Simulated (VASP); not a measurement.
Output of a VASP run:

### OUTCAR
```
 ion  position               nearest neighbor table
   1  0.250  0.250  0.250-   3 2.77   3 2.77   3 2.77   3 2.77   2 3.19   2 3.19   2 3.19   2 3.19
                             2 3.19   2 3.19
   2  0.750  0.750  0.750-   3 2.77   3 2.77   3 2.77   3 2.77   1 3.19   1 3.19   1 3.19   1 3.19
                             1 3.19   1 3.19
   3  0.000  0.000  0.000-   2 2.77   2 2.77   2 2.77   1 2.77   2 2.77   1 2.77   1 2.77   1 2.77
  LATTYP: Found a face centered cubic cell.
 ALAT       =     6.3900000000
 Subroutine PRICEL returns:
 Original cell was already a primitive cell.
 Subroutine GETGRP returns: Found 48 space group operations
The static configuration has the point symmetry O_h .
The dynamic configuration has the point symmetry O_h .
 Subroutine INISYM returns: Found 48 space group operations
 Subroutine IBZKPT returns following result:
 Found     20 irreducible k-points:

 Following reciprocal coordinates:
            Coordinates               Weight
  0.000000  0.000000  0.000000      1.000000
  0.142857  0.000000  0.000000      8.000000
  0.285714  0.000000  0.000000      8.000000
  0.428571  0.000000  0.000000      8.000000
  0.142857  0.142857  0.000000      6.000000
  0.285714  0.142857  0.000000     24.000000
  0.428571  0.142857  0.000000     24.000000
 -0.428571  0.142857  0.000000     24.000000
 -0.285714  0.142857  0.000000     24.000000
 -0.142857  0.142857  0.000000     12.000000
  0.285714  0.285714  0.000000      6.000000
  0.428571  0.285714  0.000000     24.000000
 -0.428571  0.285714  0.000000     24.000000
 -0.285714  0.285714  0.000000     12.000000
  0.428571  0.428571  0.000000      6.000000
 -0.428571  0.428571  0.000000     12.000000
  0.428571  0.285714  0.142857     24.000000
 -0.428571  0.285714  0.142857     48.000000
 -0.428571  0.428571  0.142857     24.000000
 -0.285714  0.428571  0.142857     24.000000
   k-points           NKPTS =     20   k-points in BZ     NKDIM =     20   number of bands    NBANDS=     13
   number of dos      NEDOS =    301   number of ions     NIONS =      3
   total plane-waves  NPLWV =  27000
   dimension x,y,z NGX =    30 NGY =   30 NGZ =   30
   dimension x,y,z NGXF=    60 NGYF=   60 NGZF=   60
   ions per type =               2   1
   PREC   = accura    normal or accurate (medium, high low for compatibility)
   ISTART =      0    job   : 0-new  1-cont  2-samecut
   ICHARG =      2    charge: 1-file 2-atom 10-const
   ISPIN  =      1    spin polarized calculation?
   LNONCOLLINEAR =      F non collinear calculations
   LSORBIT =      F    spin-orbit coupling
   INIWAV =      1    electr: 0-lowe 1-rand  2-diag
   ENCUT  =  400.0 eV  29.40 Ry    5.42 a.u.   7.37  7.37  7.37*2*pi/ulx,y,z
   NELM   =    100;   NELMIN=  2; NELMDL= -5     # of ELM steps
   EDIFF  = 0.1E-05   stopping-criterion for ELM
   LREAL  =      F    real-space projection
   NLSPLINE    = F    spline interpolate recip. space projectors
   LMAXMIX     =    4 max onsite mixed and CHGCAR
   VOSKOWN=      0    Vosko Wilk Nusair interpolation
   EDIFFG = -.1E-01   stopping-criterion for IOM
   NSW    =     60    number of steps for IOM
   NBLOCK =      1;   KBLOCK =     60    inner block; outer block
   IBRION =      2    ionic relax: 0-MD 1-quasi-New 2-CG
   NFREE  =      1    steps in history (QN), initial steepest desc. (CG)
   ISIF   =      3    stress and relaxation
   ISYM   =      2    0-nonsym 1-usesym 2-fastsym
   TEIN   =    0.0    initial temperature
   TEBEG  =    0.0;   TEEND  =   0.0 temperature during run
   SMASS  =  -3.00    Nose mass-parameter (am)
   PSTRESS=    0.0 pullay stress
   NELECT =      18.0000    total number of electrons
   EFERMI =   0.00;   METHOD = LEGACY
   ISMEAR =     0;   SIGMA  =   0.05  broadening in eV -4-tet -1-fermi 0-gaus
   IALGO  =     38    algorithm
   LDIAG  =      T    sub-space diagonalisation (order eigenvalues)
   IMIX   =      4    mixing-type and parameters
     AMIX     =   0.40;   BMIX     =  1.00
     AMIX_MAG =   1.60;   BMIX_MAG =  1.00
     AMIN     =   0.10
   GGA     = PE    functional components
...
```

**OSZICAR**
```
       N       E                     dE             d eps       ncg     rms          rms(c)
DAV:   1     0.739364543666E+02    0.73936E+02   -0.79713E+03   530   0.197E+03
DAV:   2     0.460412667606E+00   -0.73476E+02   -0.71122E+02   525   0.389E+02
DAV:   3    -0.856192924636E+01   -0.90223E+01   -0.87303E+01   655   0.917E+01
DAV:   4    -0.882518556689E+01   -0.26326E+00   -0.26320E+00   575   0.169E+01
DAV:   5    -0.883081065865E+01   -0.56251E-02   -0.56249E-02   673   0.272E+00    0.325E+00
DAV:   6    -0.843110095727E+01    0.39971E+00   -0.56779E-01   630   0.427E+00    0.171E+00
DAV:   7    -0.834922136978E+01    0.81880E-01   -0.28430E-01   645   0.373E+00    0.540E-01
DAV:   8    -0.835005282068E+01   -0.83145E-03   -0.17258E-02   615   0.228E+00    0.126E-01
DAV:   9    -0.834996846606E+01    0.84355E-04   -0.12219E-03   660   0.675E-01    0.257E-02
DAV:  10    -0.834998951204E+01   -0.21046E-04   -0.68069E-05   565   0.801E-02    0.111E-02
DAV:  11    -0.834999627244E+01   -0.67604E-05   -0.13673E-05   605   0.434E-02    0.302E-03
DAV:  12    -0.834999643209E+01   -0.15965E-06   -0.14645E-06   450   0.147E-02
   1 F= -.83499964E+01 E0= -.83499963E+01  d E =-.835000E+01
       N       E                     dE             d eps       ncg     rms          rms(c)
DAV:   1    -0.836366361208E+01   -0.13667E-01   -0.17780E-01   645   0.794E+00    0.635E-01
DAV:   2    -0.835381035405E+01    0.98533E-02   -0.16751E-02   630   0.225E+00    0.321E-01
DAV:   3    -0.835116258420E+01    0.26478E-02   -0.35624E-03   645   0.922E-01    0.966E-02
DAV:   4    -0.835086622735E+01    0.29636E-03   -0.25851E-04   610   0.262E-01    0.347E-02
DAV:   5    -0.835085653228E+01    0.96951E-05   -0.76282E-06   633   0.280E-02    0.124E-02
DAV:   6    -0.835085605474E+01    0.47754E-06   -0.10965E-06   303   0.200E-02
   2 F= -.83508561E+01 E0= -.83508560E+01  d E =-.859623E-03
```

**OUTCAR**
```
------------------------ aborting loop because EDIFF is reached ----------------------------------------
  FORCE on cell =-STRESS in cart. coord.  units (eV):
  Direction    XX          YY          ZZ          XY          YZ          ZX
  --------------------------------------------------------------------------------------
  Total        0.0191882      0.0191882      0.0191882     -0.0000000     -0.0000000     -0.0000000
  in kB        0.4671605      0.4671605      0.4671605     -0.0000000     -0.0000000     -0.0000000
  external PRESSURE =       0.4671605 kB  Pullay stress =       0.0000000 kB
  volume of cell :       65.81
      direct lattice vectors                 reciprocal lattice vectors
    -0.000000000  3.204419291  3.204419291    -0.156034512  0.156034512  0.156034512
     3.204419291 -0.000000000  3.204419291     0.156034512 -0.156034512  0.156034512
     3.204419291  3.204419291  0.000000000     0.156034512  0.156034512 -0.156034512
  FREE ENERGIE OF THE ION-ELECTRON SYSTEM (eV)
  ---------------------------------------------------
  free  energy   TOTEN  =        -8.3508560547 eV

  energy  without entropy=       -8.3508558945  energy(sigma->0) =       -8.35085597

 reached required accuracy - stopping structural energy minimisation
```
(Selected blocks of OUTCAR.)

POSCAR:
```
Mg2Ge
1
    0.0000000000     3.1950000000     3.1950000000
    3.1950000000     0.0000000000     3.1950000000
    3.1950000000     3.1950000000     0.0000000000
Mg Ge
2 1
Direct
  0.2500000000   0.2500000000   0.2500000000
  0.7500000000   0.7500000000   0.7500000000
  0.0000000000   0.0000000000   0.0000000000
```

Task: Reconstruct the remaining input files.

Result: Several could match; the one computed here: the input of the run itself, PBE GGA, plane waves, VASP's PBE PAW potentials (set 64).

**KPOINTS**
```
Regular mesh
0
gamma
  7 7 7
0 0 0
```

INCAR:
```
SYSTEM = Mg2Ge
PREC = Accurate
ENCUT = 400
EDIFF = 1E-6
NELM = 100
ALGO = Normal
LREAL = .FALSE.
LASPH = .TRUE.
ISMEAR = 0
SIGMA = 0.05
GGA = PE
LMAXMIX = 4
LWAVE = .FALSE.
LCHARG = .FALSE.
IBRION = 2
ISIF = 3
NSW = 60
EDIFFG = -0.01
```

POTCAR, in this order: Mg Ge_d (PBE.64 set). Program: vasp_std.

The compound is Mg2Ge in the antifluorite structure. This run relaxes it. Symmetry was kept, so distortions that lower it aren't found.
